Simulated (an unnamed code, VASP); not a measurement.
# BHNCl (H-BN-Cl chair monolayer): VASP beside the unnamed code, part 2 of 2

One calculation is typed for both programs; each brings its own data sets and cutoff. How far apart do they land?  The structure shown is the end of the unnamed-code relaxation below.

VASP 6.6.1 and the unnamed code.

So far: The structure; the unnamed code: relaxation, r2SCAN with D4.

**3. VASP: single point, r2SCAN with D4**

Level of this step: r2SCAN with D4; plane waves and PAW (Cl, N, B, H) (VASP).

The same cell, functional, mesh and smearing now go to VASP, with its own data sets and cutoff.

Lines of VASP's logs that name or quote its potential files are left out.

INCAR

```
SYSTEM = BHNCl
PREC = Accurate
ENCUT = 580
EDIFF = 1E-06
NELM = 120
ISMEAR = -1
SIGMA = 0.05
LREAL = .FALSE.
ALGO = Normal
METAGGA = R2SCAN
IVDW = 13
VDW_S6 = 1
VDW_S8 = 0.6018749
VDW_A1 = 0.51559235
VDW_A2 = 5.77342911
LASPH = .TRUE.
NBANDS = 14
LORBIT = 11
LWAVE = .FALSE.
LCHARG = .FALSE.
ISIF = 2
LDIPOL = .TRUE.
IDIPOL = 3
DIPOL = 0.5 0.5 0.504
LVHAR = .TRUE.
GGA_COMPAT = .FALSE.
EFERMI = MIDGAP
NELMDL = -8
LMIXTAU = .TRUE.
KPAR = 2
```

POSCAR

```
BHNCl
1.0
    2.7989134674      0.0000000000      0.0000000000
   -1.3994567337      2.4239301658      0.0000000000
    0.0000000000      0.0000000000     37.7966666655
Cl N B H
1 1 1 1
Direct
    0.6666666667      0.3333333333      0.4541367064
    0.6666666667      0.3333333333      0.5014760984
    0.3333333334      0.6666666666      0.5140595117
    0.3333333334      0.6666666666      0.5456729521
```

KPOINTS

```
Automatic mesh
0
Gamma
12 12 1
0 0 0
```

The projector-augmented-wave data sets are Cl, N, B and H (PBE family, release 64).

Command:

```bash
mpirun -np 2 vasp_std
```

Numbers of over 12 decimals in the logs are rounded to 6 here.

The program printed:

```text
[banner, memory and clock lines left out]
running    2 mpi-ranks, on    1 nodes
 distrk:  each k-point on    1 cores,    2 groups
 distr:  one band on    1 cores,    1 groups

 POSCAR found type information on POSCAR ClN B H
 POSCAR found :  4 types and       4 ions
|                                                                             |
|               ----> ADVICE to this user running VASP <----                  |
|                                                                             |
|     You enforced a specific xc type in the INCAR file but a different       |
|     [... a line on the potential file left out ...]
|     I HOPE YOU KNOW WHAT YOU ARE DOING!                                     |
|                                                                             |

 LDA part: xc-table for (None), standard interpolation
 POSCAR, INCAR and KPOINTS ok, starting setup
 FFT: planning ... GRIDC
 FFT: planning ... GRID_SOFT
 FFT: planning ... GRID
 WAVECAR not read
 entering main loop
       N       E                     dE             d eps       ncg     rms          rms(c)
DAV:   1     0.145128937593E+03    0.14513E+03   -0.55368E+03   540   0.875E+02
DAV:   2    -0.108492008892E+02   -0.15598E+03   -0.13859E+03   986   0.159E+02
DAV:   3    -0.306274398048E+02   -0.19778E+02   -0.19317E+02   696   0.848E+01
DAV:   4    -0.312010687920E+02   -0.57363E+00   -0.56602E+00   746   0.168E+01
DAV:   5    -0.312233332194E+02   -0.22264E-01   -0.22066E-01   726   0.269E+00
DAV:   6    -0.312238757389E+02   -0.54252E-03   -0.53750E-03   742   0.396E-01
DAV:   7    -0.312238931147E+02   -0.17376E-04   -0.17372E-04   752   0.603E-02
DAV:   8    -0.312238937550E+02   -0.64036E-06   -0.64018E-06   664   0.998E-03    0.140E+01
DAV:   9    -0.288566092781E+02    0.23673E+01   -0.66599E-01   718   0.104E+01    0.785E+00
DAV:  10    -0.267822961309E+02    0.20743E+01   -0.97648E-01   760   0.895E+00    0.197E+00
DAV:  11    -0.284938200442E+02   -0.17115E+01   -0.83174E-01   652   0.807E+00    0.101E+00
DAV:  12    -0.278604758937E+02    0.63334E+00   -0.61235E-02   712   0.256E+00    0.542E-01
DAV:  13    -0.275352665944E+02    0.32521E+00   -0.17907E-02   718   0.128E+00    0.240E-01
DAV:  14    -0.267897709199E+02    0.74550E+00   -0.36402E-02   742   0.195E+00    0.117E-01
[...]
DAV:  71    -0.256767527595E+02   -0.24952E-03   -0.73445E-05   532   0.870E-02    0.616E-04
DAV:  72    -0.256767972345E+02   -0.44475E-04   -0.68058E-06   682   0.250E-02    0.450E-04
DAV:  73    -0.256768003557E+02   -0.31212E-05   -0.85717E-08   524   0.311E-03    0.454E-04
DAV:  74    -0.256767851783E+02    0.15177E-04   -0.11353E-06   524   0.105E-02    0.580E-04
DAV:  75    -0.256767872574E+02   -0.20792E-05   -0.10358E-07   518   0.334E-03    0.459E-04
DAV:  76    -0.256768147240E+02   -0.27467E-04   -0.45153E-06   532   0.206E-02    0.426E-04
DAV:  77    -0.256768269849E+02   -0.12261E-04   -0.15975E-06   592   0.121E-02    0.209E-04
DAV:  78    -0.256768267209E+02    0.26400E-06   -0.13334E-08   530   0.127E-03
   1 F= -.25861529E+02 E0= -.25861526E+02  d E =-.418856E-05
```

Parts of OUTCAR (step 3):

```text
ion  position               nearest neighbor table
   1  0.667  0.333  0.454-   2 1.79
   2  0.667  0.333  0.501-   3 1.68   3 1.68   3 1.68   1 1.79
   3  0.333  0.667  0.514-   4 1.19   2 1.68   2 1.68   2 1.68
   4  0.333  0.667  0.546-   3 1.19

  LATTYP: Found a hexagonal cell.
 ALAT       =     2.7989134674
 C/A-ratio  =    13.5040497342

 Subroutine GETGRP returns: Found  6 space group operations
 (whereof  6 operations were pure point group operations)

The static configuration has the point symmetry C_3v.

 Found     19 irreducible k-points:

   k-points           NKPTS =     19   k-points in BZ     NKDIM =     19   number of bands    NBANDS=     14

   dimension x,y,z NGX =    24 NGY =   24 NGZ =  300
   dimension x,y,z NGXF=    48 NGYF=   48 NGZF=  600

   ENCUT  =  580.0 eV  42.63 Ry    6.53 a.u.   5.50  5.50 74.22*2*pi/ulx,y,z

   NELECT =      16.0000    total number of electrons

 k-points in reciprocal lattice and weights: Automatic mesh
   0.00000000  0.00000000  0.00000000       0.007
   0.08333333  0.00000000  0.00000000       0.042
   0.16666667  0.00000000  0.00000000       0.042
   0.25000000 -0.00000000  0.00000000       0.042
   0.33333333  0.00000000  0.00000000       0.042
   0.41666667 -0.00000000  0.00000000       0.042
   0.50000000 -0.00000000  0.00000000       0.021
   0.08333333  0.08333333  0.00000000       0.042
   0.16666667  0.08333333  0.00000000       0.083
[...]
0.33333333  0.25000000  0.00000000       0.083
   0.33333333  0.33333333  0.00000000       0.014

 dipolmoment           0.000000      0.000000      0.024841 electrons x Angstroem

 average (electrostatic) potential at core
       1-102.4202       2 -77.0582       3 -38.1237       4 -41.4602

 E-fermi :  -2.0695

 k-point     1 :       0.0000    0.0000    0.0000
  band No.  band energies     occupation
    ...
      4      -7.9432      2.00000
      5      -7.3498      2.00000
      6      -7.3498      2.00000
      7      -2.5213      1.99976
      8      -2.5213      1.99976
      9      -1.6381      0.00036
     10       1.1089      0.00000
     11       1.2241      0.00000
     12       1.3593      0.00000
     13       1.6631      0.00000
    ...

 k-point     2 :       0.0833    0.0000    0.0000
  band No.  band energies     occupation
    ...
      4      -8.0576      2.00000
      5      -7.7456      2.00000
      6      -7.5098      2.00000
      7      -3.1143      2.00000
      8      -2.6564      1.99998
      9      -1.5192      0.00003
     10       1.2856      0.00000
     11       1.5337      0.00000
     12       1.6638      0.00000
     13       1.8271      0.00000
    ...

 k-point     3 :       0.1667    0.0000    0.0000
  band No.  band energies     occupation
    ...
      4      -9.2425      2.00000
      5      -7.9122      2.00000
      6      -7.7553      2.00000
      7      -4.4222      2.00000
      8      -3.0019      2.00000
      9      -1.3197      0.00000
     10       1.8126      0.00000
     11       2.0477      0.00000
     12       2.1143      0.00000
     13       2.3626      0.00000
    ...

  DFT-D4 for vdW energy calculation

  Edisp (eV):   -0.18470

  Total       0.00400     0.00400    -0.19629    -0.00000     0.00000    -0.00000
  in kB       0.02498     0.02498    -1.22646    -0.00000     0.00000    -0.00000
  external pressure =       -0.39 kB  Pullay stress =        0.00 kB

  energy-cutoff  :      580.00
  volume of cell :      256.43
      direct lattice vectors                 reciprocal lattice vectors
     2.798913467  0.000000000  0.000000000     0.357281499  0.206276570  0.000000000
    -1.399456734  2.423930166  0.000000000     0.000000000  0.412553140  0.000000000
     0.000000000  0.000000000 37.796666665     0.000000000  0.000000000  0.026457360

 POSITION                                       TOTAL-FORCE (eV/Angst)
 -----------------------------------------------------------------------------------
      1.39946      0.80798     17.16485        -0.000000      0.000000      0.102807
      1.39946      0.80798     18.95412         0.000000     -0.000000     -0.112222
      0.00000      1.61595     19.42974        -0.000000     -0.000000      0.001922
      0.00000      1.61595     20.62462         0.000000      0.000000      0.007493
 -----------------------------------------------------------------------------------
    total drift:                               -0.000000     -0.000000      0.000074

  FREE ENERGIE OF THE ION-ELECTRON SYSTEM (eV)
  ---------------------------------------------------
  free  energy   TOTEN  =       -25.8615285662 eV

  energy  without entropy=      -25.8615243776  energy(sigma->0) =      -25.86152647

 vacuum level on the upper side and lower side of the slab         1.695         1.033

 total charge
# of ion       s       p       d       tot
------------------------------------------
    1        1.635   3.526   0.000   5.161
    2        1.235   2.476   0.000   3.710
    3        0.647   1.159   0.000   1.806
    4        0.630   0.023   0.000   0.653
--------------------------------------------------
tot          4.146   7.185   0.000  11.331

[... 3 further parts left out ...]
```

The gap is read on the k-mesh alone, so it is an upper bound where the band edges lie off the mesh. The PAW data sets were made with PBE, which is usual practice but a small mismatch for other functionals.

**4. Side by side**

Known differences besides the PAW data sets themselves: VASP keeps PBE cores, the unnamed code makes them for the functional; the unnamed code cuts the interaction across the vacuum, VASP repeats the sheet with a dipole correction; the cutoff is 500 eV in the unnamed code and 580 eV in VASP. Total energies have different zeros and are not compared.

The two programs side by side:

| quantity | unnamed code | VASP | difference |
| --- | --- | --- | --- |
| gap on the k mesh (eV) | 0.847 | 0.883 | -0.037 |

Forces (eV/Å; atoms numbered as in POSCAR):

| atom | unnamed code x, y, z | VASP x, y, z |
| --- | --- | --- |
| Cl1 | 0.000, 0.000, 0.000 | 0.000, 0.000, 0.103 |
| N2 | 0.000, 0.000, 0.000 | 0.000, 0.000, -0.112 |
| B3 | 0.000, 0.000, 0.000 | 0.000, 0.000, 0.002 |
| H4 | 0.000, 0.000, 0.000 | 0.000, 0.000, 0.007 |

The forces differ by 44 meV/Å r.m.s., which is 100.0 % of the r.m.s. force of 0.04 eV/Å (both taken over all components).

**5. Results**

```yaml
r_m_s_force_difference_single_point_r2scan_with_d4: 44 meV/Å
```

What this shows: The r.m.s. force difference is 44 meV/Å (single point, r2SCAN with D4), beyond the 12 meV/Å picked in this series as the mark of a large difference. No further run was made for the single point, r2SCAN with D4 pair, so its cause stays open. Differences of this kind measure data sets and numerical settings, not the functional's error against experiment.

[Lines on the potential files, build, host, timing and source positions are cut from VASP's logs without a mark.]

[Logs are printed without paths, hosts, clocks, repeated set-up lines and the standing remarks that a program may print on its own settings, such as how far it seeks lower states.]

[Hosts, paths, dates, database ids (printed as entryN), source tags and the programs' standing remarks are cut or masked in the printed files.]
